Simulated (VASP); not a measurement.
# ZrGa3 (I4/mmm) in VASP: single point with PBEsol

Aim: the single point of ZrGa3 with PBEsol.

All numbers are computed with VASP 6.6.1; they aren't measurements. Logs are shortened: lines on timing, memory, paths and dates and some standing lists are left out, and cuts for length are marked.

## (1) The cell of the first run

Symmetry: I4/mmm, No. 139, tetragonal system. The conventional cell has a = 3.863 Å, b = 3.863 Å, c = 9.031 Å, α = 90.00°, β = 90.00°, γ = 90.00°. Zr (site symmetry 4/mmm) has 12 Ga at 2.73 to 2.97 Å within 3.6 Å. Ga (site symmetry 4/mmm) has 4 Zr at 2.73 Å and 8 Ga at 2.97 Å within 3.6 Å. Ga (site symmetry -4m2) has 8 Ga at 2.73 to 2.97 Å and 4 Zr at 2.97 Å within 3.6 Å.

## (2) Single point, PBEsol

INCAR reads:

```
SYSTEM = ZrGa3
PREC     = Accurate       ! precision mode
ENCUT    = 500            ! plane-wave cutoff, eV
EDIFF    = 1E-6           ! SCF threshold, eV
ISMEAR   = 0              ! smearing method
SIGMA    = 0.05           ! smearing width, eV
LREAL    = .False.        ! projectors in reciprocal space
LASPH    = .True.         ! aspherical terms in the spheres
NELM     = 120            ! most SCF steps
ALGO     = Normal         ! electronic algorithm
ISIF     = 2              ! what is computed and relaxed
LWAVE    = .False.        ! write WAVECAR
LCHARG   = .True.         ! write CHGCAR
GGA      = PS             ! functional
LELF     = .True.         ! ELF
LVHAR    = .True.       
NBANDS   = 34             ! bands
GGA_COMPAT= .False.
```

KPOINTS reads:

```
regular mesh
0
Gamma
  12 12 12
  0 0 0
```

POSCAR reads:

```
ZrGa3
1.0
   -1.9315251871      1.9315251871      4.5157047530
    1.9315251871     -1.9315251871      4.5157047530
    1.9315251871      1.9315251871     -4.5157047530
Zr Ga
1 3
Direct
    0.0000000000      0.0000000000      0.0000000000
    0.5000000000      0.5000000000      0.0000000000
    0.7500000000      0.2500000000      0.5000000000
    0.2500000000      0.7500000000      0.5000000000
```

Potentials or basis: VASP PAW PBE potentials, release 64 (Zr_sv, Ga_d).

Run with:

```bash
$ cat potpaw_PBE.64/Zr_sv/POTCAR potpaw_PBE.64/Ga_d/POTCAR > POTCAR
$ mpirun -np 1 vasp_std > vasp.out
```

OUTCAR:

```text
SYSTEM = ZrGa3
   PREC = Accurate
   ENCUT = 500
   EDIFF = 1E-6
   ISMEAR = 0
   LREAL = .False.
   LASPH = .True.
   NELM = 120
   ISIF = 2
   GGA = PS

 ion  position               nearest neighbor table
   1  0.000  0.000  0.000-   2 2.73   2 2.73   2 2.73   2 2.73   4 2.97   3 2.97   4 2.97   4 2.97
                             3 2.97   3 2.97   4 2.97   3 2.97
   2  0.500  0.500  0.000-   1 2.73   1 2.73   1 2.73   1 2.73
   3  0.750  0.250  0.500-   4 2.73   4 2.73   4 2.73   4 2.73   1 2.97   1 2.97   1 2.97   1 2.97

   4  0.250  0.750  0.500-   3 2.73   3 2.73   3 2.73   3 2.73   1 2.97   1 2.97   1 2.97   1 2.97

  LATTYP: Found a body centered tetragonal cell.
 ALAT       =     3.8630503742
 C/A-ratio  =     2.3378958676

  Lattice vectors:

 A1 = (  -1.9315251871,   1.9315251871,   4.5157047530)
 A2 = (   1.9315251871,  -1.9315251871,   4.5157047530)
 A3 = (   1.9315251871,   1.9315251871,  -4.5157047530)

Analysis of symmetry for initial positions (statically):
=====================================================================
 Subroutine PRICEL returns:
 Original cell was already a primitive cell.

 Routine SETGRP: Setting up the symmetry group for a
 body centered tetragonal supercell.

 Subroutine GETGRP returns: Found 16 space group operations
 (whereof 16 operations were pure point group operations)
 out of a pool of 16 trial point group operations.

The static configuration has the point symmetry D_4h.

Analysis of symmetry for dynamics (positions and initial velocities):
=====================================================================
 Subroutine PRICEL returns:
 Original cell was already a primitive cell.

 Routine SETGRP: Setting up the symmetry group for a
 body centered tetragonal supercell.

 Subroutine GETGRP returns: Found 16 space group operations
 (whereof 16 operations were pure point group operations)
 out of a pool of 16 trial point group operations.

The dynamic configuration has the point symmetry D_4h.

 Subroutine INISYM returns: Found 16 space group operations
 (whereof 16 operations are pure point group operations),
 and found     1 'primitive' translations

----------------------------------------------------------------------------------------

                                     Primitive cell

  volume of cell :      67.3886

  direct lattice vectors                    reciprocal lattice vectors
    -1.931525187  1.931525187  4.515704753     0.000000000  0.258862791  0.110724688
[... 84 lines left out ...]
   ISPIN  =      1    spin polarized calculation?
   LNONCOLLINEAR =      F non collinear calculations
   LSORBIT =      F    spin-orbit coupling
   LASPH  =      T    aspherical Exc in radial PAW
   ENCUT  =  500.0 eV  36.75 Ry    6.06 a.u.   9.62  9.62  9.62*2*pi/ulx,y,z
   NELM   =    120;   NELMIN=  2; NELMDL= -5     # of ELM steps
   EDIFF  = 0.1E-05   stopping-criterion for ELM
   LREAL  =      F    real-space projection
   EDIFFG = 0.1E-04   stopping-criterion for IOM
   NSW    =      0    number of steps for IOM
   IBRION =     -1    ionic relax: 0-MD 1-quasi-New 2-CG
   NFREE  =      0    steps in history (QN), initial steepest desc. (CG)
   ISIF   =      2    stress and relaxation
   ISYM   =      2    0-nonsym 1-usesym 2-fastsym
   POTIM  = 0.5000    time-step for ionic-motion
   TEBEG  =    0.0;   TEEND  =   0.0 temperature during run
   PSTRESS=    0.0 pullay stress
   NELECT =      51.0000    total number of electrons
   NUPDOWN=      -1.0000    fix difference up-down
   EMIN   =  10.00;   EMAX   =-10.00  energy-range for DOS
   EFERMI =   0.00;   METHOD = LEGACY
   ISMEAR =     0;   SIGMA  =   0.05  broadening in eV -4-tet -1-fermi 0-gaus
   EFERMI_NEDOS =   21; number of points for ismear=-14 and -15
   IALGO  =     38    algorithm
   IMIX   =      4    mixing-type and parameters
     AMIX     =   0.40;   BMIX     =  1.00
     AMIX_MAG =   1.60;   BMIX_MAG =  1.00
  volume/ion in A,a.u.               =      16.85       113.69
  Fermi-wavevector in a.u.,A,eV,Ry     =   1.491888  2.819259 30.282880  2.225729
  Thomas-Fermi vector in A             =   2.604486
   LORBIT       =      0    0 simple, 1 ext, 2 COOP (PROOUT), +10 PAW based schemes
   GGA     = PS    functional components
   LHFCALC =     F    Hartree Fock is set to
   AEXX    =    0.0000 exact exchange contribution
   IVDW    =     0    specifies the selected vdW correction
   LEPSILON=     F    determine dielectric tensor
   LRPA    =     F    only Hartree local field effects (RPA)
 non-spin polarized calculation
 Gauss-broadening in eV      SIGMA  =   0.05
  energy-cutoff  :      500.00
  volume of cell :       67.39
 maximum number of plane-waves:      1730
   NGX = 19   NGY = 19   NGZ = 19

 number of electron      51.0000024 magnetization

 Free energy of the ion-electron system (eV)
  ---------------------------------------------------
  ext. energy  EPLUGINS =         0.00000000
  ---------------------------------------------------
  free energy    TOTEN  =       -21.28448977 eV

  energy without entropy =      -21.28297706  energy(sigma->0) =      -21.28373342

 E-fermi :   7.8154     XC(G=0): -12.0327

 val. band max:        7.8000360782   @ k =  -0.4167   0.5000   0.1667
 cond. band min:       7.8224826479   @ k =  -0.3333  -0.4167   0.2500
 fundamental gap:      0.0224465697
 Fermi energy:         7.8154157837

 k-point     1 :       0.0000    0.0000    0.0000
  band No.  band energies     occupation
      1     -40.5464      2.00000
      2     -18.6758      2.00000
      3     -18.6758      2.00000
      4     -18.6538      2.00000
      5      -7.0179      2.00000
      6      -6.8946      2.00000
[... 877 lines left out ...]
     33      14.8477      0.00000
     34      15.2130      0.00000

 [... further k-points ...]
[... 5 lines left out ...]
  --------------------------------------------------------------------------------------
  -------------------------------------------------------------------------------------
  Total        0.0761305      0.0761305      0.0665449      0.0000000      0.0000000     -0.0000000
  in kB        1.8100184      1.8100184      1.5821192      0.0000000      0.0000000     -0.0000000
  external PRESSURE =       1.7340520 kB  Pullay stress =       0.0000000 kB

 VOLUME and BASIS-vectors are now :
 -----------------------------------------------------------------------------
  energy-cutoff  :      500.00
  volume of cell :       67.39
      direct lattice vectors                 reciprocal lattice vectors
    -1.931525187  1.931525187  4.515704753     0.000000000  0.258862791  0.110724688
     1.931525187 -1.931525187  4.515704753     0.258862791  0.000000000  0.110724688
     1.931525187  1.931525187 -4.515704753     0.258862791  0.258862791  0.000000000

 POSITION                                       TOTAL-FORCE (eV/Angst)
 -----------------------------------------------------------------------------------
      0.00000      0.00000      0.00000         0.000000      0.000000      0.000000
      0.00000      0.00000      4.51570         0.000000      0.000000      0.000000
      0.00000      1.93153      2.25785        -0.000000      0.000000     -0.000000
      1.93153      0.00000      2.25785         0.000000     -0.000000     -0.000000
 -----------------------------------------------------------------------------------
    total drift:                               -0.000000     -0.000000      0.000000

  FREE ENERGIE OF THE ION-ELECTRON SYSTEM (eV)
  ---------------------------------------------------
  free  energy   TOTEN  =       -21.2844897728 eV

  energy  without entropy=      -21.2829770617  energy(sigma->0) =      -21.28373342
```

stdout:

```text
POSCAR found type information on POSCAR ZrGa
 POSCAR found :  2 types and       4 ions
 scaLAPACK will be used
 -----------------------------------------------------------------------------
|                                                                             |
|                                                                             |
|     You enforced a specific xc type in the INCAR file but a different       |
|     I HOPE YOU KNOW WHAT YOU ARE DOING!                                     |
|                                                                             |
 -----------------------------------------------------------------------------

 LDA part: xc-table for (Slater+PW92), standard interpolation
 POSCAR, INCAR and KPOINTS ok, starting setup
 FFT: planning ... GRIDC
 FFT: planning ... GRID_SOFT
 FFT: planning ... GRID
 WAVECAR not read
 entering main loop
```

Run time: 14 min. Hardware: 1 thread of Intel Xeon 8259CL, shared host; peak memory 0.45 GiB.

What came out:

| Property | Result |
| --- | --- |
| Free energy | -21.2845 eV |
| Pressure | 0.2 GPa |
| Band gap on the k mesh | zero (an odd number of electrons rules out a gap without spin polarisation) |

Levels at points of the mesh, in eV from the Fermi level:
```
           k point  band 24  band 25  band 26  band 27  band 28  band 29
(0.00, 0.00, 0.00)    -1.38    -1.38    -0.05     1.90     2.34     2.34
(0.50, 0.00, 0.00)    -1.42    -0.50     0.79     2.76     2.78     2.80
(0.50, 0.50, 0.00)    -2.59    -2.22    -1.35     2.40     3.14     3.27
(0.50, 0.50, 0.50)    -0.83    -0.18     1.41     1.41     1.94     3.54
```

Caveat: the PAW data sets were made with another functional, which shifts forces and pressure a little.

The gap in the log of VASP goes by the Fermi energy; the results here count the filled bands.